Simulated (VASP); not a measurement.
Given:

```
FeSi64
1.0
   10.93707     0.00000     0.00000
    0.00000    10.93707     0.00000
    0.00000     0.00000    10.93707
Si Fe
64 1
Cartesian
  5.46854   0.00000   0.00000
  6.83567   1.36713   1.36713
  8.20281   2.73427   0.00000
  9.56994   4.10140   1.36713
  8.20281   0.00000   2.73427
  9.56994   1.36713   4.10140
  0.00000   0.00000   0.00000
  1.36713   1.36713   1.36713
  2.73427   2.73427   0.00000
  4.09009   4.08483   1.36847
  5.46854   5.46854   0.00000
  6.83567   6.83567   1.36713
  8.20281   8.20281   0.00000
  9.56994   9.56994   1.36713
  2.73427   0.00000   2.73427
  4.05869   1.32001   4.06640
  5.44408   2.69090   2.77728
  6.84036   4.14845   4.14141
  8.20281   5.46854   2.73427
  9.56994   6.83567   4.10140
  5.46854   0.00000   5.46854
  6.83567   1.36713   6.83567
  8.20281   2.73427   5.46854
  9.56994   4.10140   6.83567
  8.20281   0.00000   8.20281
  9.56994   1.36713   9.56994
  0.00000   5.46854   0.00000
  1.36713   6.83567   1.36713
  2.73427   8.20281   0.00000
  4.10140   9.56994   1.36713
  0.00000   2.73427   2.73427
  1.37898   4.07778   4.11900
  2.70298   5.49112   2.74610
  4.11206   6.85489   4.10546
  5.46854   8.20281   2.73427
  6.83567   9.56994   4.10140
  0.00000   0.00000   5.46854
  1.36713   1.36713   6.83567
  2.77425   2.72623   5.47379
  4.11362   4.14856   6.85235
  5.46319   5.44079   5.50737
  6.83567   6.83567   6.83567
  8.20281   8.20281   5.46854
  9.56994   9.56994   6.83567
  2.73427   0.00000   8.20281
  4.10140   1.36713   9.56994
  5.46854   2.73427   8.20281
  6.83567   4.10140   9.56994
  8.20281   5.46854   8.20281
  9.56994   6.83567   9.56994
  0.00000   8.20281   2.73427
  1.36713   9.56994   4.10140
  0.00000   5.46854   5.46854
  1.36713   6.83567   6.83567
  2.73427   8.20281   5.46854
  4.10140   9.56994   6.83567
  0.00000   2.73427   8.20281
  1.36713   4.10140   9.56994
  2.73427   5.46854   8.20281
  4.10140   6.83567   9.56994
  5.46854   8.20281   8.20281
  6.83567   9.56994   9.56994
  0.00000   8.20281   8.20281
  1.36713   9.56994   9.56994
  4.11373   4.12931   4.10581
```
Cell charge -2.
Starting moments (μB, in the order of the record's atoms Si Si Si Si Si Si Si Si Si Si Si Si Si Si Si Si Si Si Si Si Si Si Si Si Si Si Si Si Si Si Si Si Si Si Si Si Si Si Si Si Si Si Si Si Si Si Si Si Si Si Si Si Si Si Si Si Si Si Si Si): 0.0 0.0 0.0 0.0 0.0 0.0 0.0 0.0 0.0 0.0 0.0 0.0 0.0 0.0 0.0 0.0 0.0 0.0 0.0 0.0 0.0 0.0 0.0 0.0 0.0 0.0 0.0 0.0 0.0 0.0 0.0 0.0 0.0 0.0 0.0 0.0 0.0 0.0 0.0 0.0 0.0 0.0 0.0 0.0 0.0 0.0 0.0 0.0 0.0 0.0 0.0 0.0 0.0 0.0 0.0 0.0 0.0 0.0 0.0 0.0; the remaining Si atoms start at 0.0 and Fe at 3.0.

All values below come from PBE GGA, VASP's PBE PAW potentials (set 64) (plane waves; VASP). Numerical set-up: PREC = Normal, LREAL = Auto, ISYM = 0, NELECT = 266.0, EDIFF = 1E-5, 400 eV cut-off, 1×1×1 Γ-centred mesh, Gaussian smearing of 0.050 eV, potentials Si Fe.

The cell is charged, with a uniform compensating background. The supercell is sampled at Γ alone, which is coarse: total energies, pressure and levels can be off, energies of defects by several tenths of an eV.

Q: The ions are relaxed. Give the cell that the relaxation ends in.

A: 
```
FeSi64
1.0
   10.93707     0.00000     0.00000
    0.00000    10.93707     0.00000
    0.00000     0.00000    10.93707
Si Fe
64 1
Direct
  0.49956   0.00093   0.00059
  0.62485   0.12569   0.12540
  0.74997   0.25034   0.00046
  0.87502   0.37493   0.12674
  0.74969   0.00079   0.25041
  0.87486   0.12702   0.37507
  0.00017   0.00049   0.00034
  0.12541   0.12534   0.12555
  0.25118   0.25137   0.00323
  0.37473   0.37500   0.12959
  0.49870   0.49834   0.00325
  0.62439   0.62451   0.12555
  0.74956   0.74949   0.00045
  0.87474   0.87497   0.12560
  0.25055   0.00142   0.25078
  0.37479   0.12583   0.37503
  0.50190   0.24528   0.24839
  0.62048   0.37530   0.37571
  0.74673   0.49845   0.25135
  0.87492   0.62269   0.37507
  0.49915   0.00133   0.49927
  0.62422   0.12542   0.62440
  0.74691   0.25141   0.49891
  0.87487   0.37491   0.62394
  0.74942   0.00049   0.74952
  0.87475   0.12552   0.87492
  0.00002   0.49964   0.00059
  0.12478   0.62502   0.12498
  0.25040   0.74920   0.00012
  0.37502   0.87464   0.12590
  0.00309   0.25129   0.25146
  0.12935   0.37496   0.37522
  0.24689   0.50460   0.24727
  0.37500   0.62263   0.37523
  0.49898   0.74757   0.25121
  0.62438   0.87465   0.37496
  0.00029   0.00103   0.49967
  0.12529   0.12567   0.62496
  0.24864   0.24552   0.50250
  0.37543   0.37537   0.62159
  0.50283   0.50504   0.50377
  0.62545   0.62534   0.62553
  0.75028   0.74935   0.49971
  0.87519   0.87522   0.62462
  0.25031   0.00076   0.74990
  0.37492   0.12694   0.87525
  0.49899   0.25132   0.74751
  0.62391   0.37498   0.87536
  0.74984   0.49970   0.75003
  0.87505   0.62445   0.87515
  0.99975   0.74909   0.25047
  0.12548   0.87460   0.37508
  0.00291   0.49847   0.49904
  0.12547   0.62461   0.62456
  0.25104   0.74771   0.49907
  0.37493   0.87465   0.62452
  0.00017   0.25034   0.74996
  0.12607   0.37497   0.87547
  0.25090   0.49862   0.74744
  0.37499   0.62282   0.87525
  0.49966   0.74931   0.75039
  0.62454   0.87521   0.87536
  0.00034   0.74958   0.74967
  0.12541   0.87497   0.87502
  0.37538   0.37769   0.37524
```
Cell charge -2. The cell ends with 0.00 μB, on the first 30 sites 0.00 0.00 0.00 0.00 0.00 0.00 0.00 0.00 0.00 0.00 0.00 0.00 0.00 0.00 0.00 0.00 0.00 0.00 0.00 0.00 0.00 0.00 0.00 0.00 0.00 0.00 0.00 0.00 0.00 0.00 μB.

Q: How much energy does the relaxation gain?

A: The energy (σ→0) changes by -4.1 meV/atom, in 12 ionic steps.

The cell is a supercell with a defect, built from Si (diamond): Fe_i, charge -2.
